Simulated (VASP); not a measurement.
Calculation: PBEsol GGA, VASP's PBE PAW potentials (set 64) (plane waves; VASP).

The input files of a VASP run:

**INCAR**
```
SYSTEM = C
PREC = Accurate
ENCUT = 620
EDIFF = 1E-6
NELM = 100
ALGO = Normal
LREAL = .FALSE.
LASPH = .TRUE.
ISMEAR = 0
SIGMA = 0.05
GGA = PS
LWAVE = .FALSE.
LCHARG = .FALSE.
IBRION = 2
ISIF = 3
NSW = 30
EDIFFG = -0.01
LATTICE_CONSTRAINTS = .FALSE. .FALSE. .TRUE.
```

KPOINTS:
```
Automatic mesh
0
Gamma
6 9 9
0 0 0
```

POSCAR:
```
C
1
    3.6273661725     0.0000000000     0.0000000000
    0.0000000000     2.5151673785     0.0000000000
    0.0000000000     0.0000000000     2.4950460395
C
4
Direct
  0.0000000000   0.0000000000   0.0000000000
  0.2500000000   0.0000000000   0.5000000000
  0.5000000000   0.5000000000   0.5000000000
  0.7500000000   0.5000000000   0.0000000000
```

POTCAR, in this order: C (PBE.64 set). Program: vasp_std.

Output

### OSZICAR
```
       N       E                     dE             d eps       ncg     rms          rms(c)
DAV:   1     0.375515577173E+02    0.37552E+02   -0.98269E+03  2400   0.152E+03
DAV:   2    -0.371901018443E+02   -0.74742E+02   -0.68787E+02  3564   0.228E+02
DAV:   3    -0.397664988757E+02   -0.25764E+01   -0.25585E+01  3100   0.399E+01
DAV:   4    -0.397880521860E+02   -0.21553E-01   -0.21515E-01  2996   0.411E+00
DAV:   5    -0.397884199313E+02   -0.36775E-03   -0.36753E-03  3000   0.501E-01    0.782E+00
DAV:   6    -0.388176324717E+02    0.97079E+00   -0.63978E-01  2656   0.632E+00    0.461E+00
DAV:   7    -0.384789280696E+02    0.33870E+00   -0.73450E-01  2704   0.693E+00    0.942E-01
DAV:   8    -0.384795733672E+02   -0.64530E-03   -0.12943E-02  2996   0.978E-01    0.357E-02
DAV:   9    -0.384796107082E+02   -0.37341E-04   -0.10824E-04  2868   0.102E-01    0.231E-02
DAV:  10    -0.384796273320E+02   -0.16624E-04   -0.11894E-05  2980   0.362E-02    0.310E-03
DAV:  11    -0.384796269593E+02    0.37268E-06   -0.47218E-07  2056   0.582E-03
   1 F= -.38479627E+02 E0= -.38479627E+02  d E =-.384796E+02
       N       E                     dE             d eps       ncg     rms          rms(c)
DAV:   1    -0.384832931741E+02   -0.36658E-02   -0.33503E-01  2836   0.567E+00    0.371E-01
DAV:   2    -0.384808299257E+02    0.24632E-02   -0.96771E-03  2904   0.923E-01    0.233E-01
DAV:   3    -0.384793763068E+02    0.14536E-02   -0.29429E-03  2860   0.535E-01    0.229E-02
DAV:   4    -0.384793876383E+02   -0.11331E-04   -0.21260E-04  2868   0.129E-01    0.200E-02
DAV:   5    -0.384793835500E+02    0.40883E-05   -0.60582E-06  2848   0.244E-02    0.219E-03
DAV:   6    -0.384793835967E+02   -0.46647E-07   -0.40309E-07  1676   0.602E-03
   2 F= -.38479384E+02 E0= -.38479384E+02  d E =0.243363E-03
       N       E                     dE             d eps       ncg     rms          rms(c)
DAV:   1    -0.384828865671E+02   -0.35030E-02   -0.89070E-02  2812   0.294E+00    0.192E-01
DAV:   2    -0.384822285501E+02    0.65802E-03   -0.24614E-03  2880   0.474E-01    0.120E-01
DAV:   3    -0.384818493592E+02    0.37919E-03   -0.76214E-04  2860   0.273E-01    0.116E-02
DAV:   4    -0.384818527755E+02   -0.34163E-05   -0.55310E-05  2836   0.658E-02    0.103E-02
DAV:   5    -0.384818523839E+02    0.39154E-06   -0.15155E-06  1872   0.127E-02
   3 F= -.38481852E+02 E0= -.38481852E+02  d E =-.222542E-02
       N       E                     dE             d eps       ncg     rms          rms(c)
DAV:   1    -0.384817411862E+02    0.11159E-03   -0.17262E-02  2564   0.126E+00    0.191E-02
DAV:   2    -0.384817566640E+02   -0.15478E-04   -0.18872E-04  3068   0.124E-01    0.129E-02
DAV:   3    -0.384817546512E+02    0.20128E-05   -0.56191E-06  2764   0.236E-02    0.161E-03
DAV:   4    -0.384817546270E+02    0.24258E-07   -0.40052E-07  1632   0.620E-03
   4 F= -.38481755E+02 E0= -.38481755E+02  d E =0.977570E-04
       N       E                     dE             d eps       ncg     rms          rms(c)
DAV:   1    -0.384818760610E+02   -0.12141E-03   -0.77891E-03  2560   0.849E-01    0.129E-02
DAV:   2    -0.384818830816E+02   -0.70206E-05   -0.84632E-05  3068   0.830E-02    0.862E-03
DAV:   3    -0.384818822711E+02    0.81056E-06   -0.23931E-06  2424   0.156E-02
   5 F= -.38481882E+02 E0= -.38481882E+02  d E =-.298871E-04
```

**OUTCAR**
```
------------------------ aborting loop because EDIFF is reached ----------------------------------------
  FORCE on cell =-STRESS in cart. coord.  units (eV):
  Direction    XX          YY          ZZ          XY          YZ          ZX
  --------------------------------------------------------------------------------------
  Total       -3.0291269     -0.4592223     -0.0026061      0.0000000      0.0000000      0.0000000
  in kB     -212.0977116    -32.1544828     -0.1824761      0.0000000      0.0000000      0.0000000
  external PRESSURE =     -81.4782235 kB  Pullay stress =       0.0000000 kB
  volume of cell :       22.88
      direct lattice vectors                 reciprocal lattice vectors
     3.627366172  0.000000000  0.000000000     0.275682121  0.000000000  0.000000000
     0.000000000  2.515167379  0.000000000     0.000000000  0.397587854  0.000000000
     0.000000000  0.000000000  2.508036046     0.000000000  0.000000000  0.398718352
 POSITION                                       TOTAL-FORCE (eV/Angst)
 -----------------------------------------------------------------------------------
      3.62725      0.00000      0.00000         0.000429     -0.000000     -0.000000
      0.90696      0.00000      1.25402        -0.000429      0.000000      0.000000
      1.81357      1.25758      1.25402         0.000429      0.000000     -0.000000
      2.72064      1.25758      0.00000        -0.000429     -0.000000      0.000000
 -----------------------------------------------------------------------------------
    total drift:                                0.000000     -0.000000     -0.000000
  FREE ENERGIE OF THE ION-ELECTRON SYSTEM (eV)
  ---------------------------------------------------
  free  energy   TOTEN  =       -38.4818822711 eV

  energy  without entropy=      -38.4818822711  energy(sigma->0) =      -38.48188227

 reached required accuracy - stopping structural energy minimisation
```
(Selected blocks of OUTCAR.)

CONTCAR:
```
C
   1.00000000000000
     3.6273661724999999    0.0000000000000000    0.0000000000000000
     0.0000000000000000    2.5151673785000002    0.0000000000000000
     0.0000000000000000    0.0000000000000000    2.5080360458175943
  C
     4
Direct
     0.9999683229159612    0.0000000000000000    0.0000000000000000
     0.2500316770840388    0.0000000000000000    0.5000000000000000
     0.4999683229159612    0.5000000000000000    0.5000000000000000
     0.7500316770840388    0.5000000000000000    0.0000000000000000
```

The compound is C in the diamond structure. This cell is a film held at an in-plane strain of +2 % and +0 %. Symmetry was kept, so distortions that lower it aren't found.
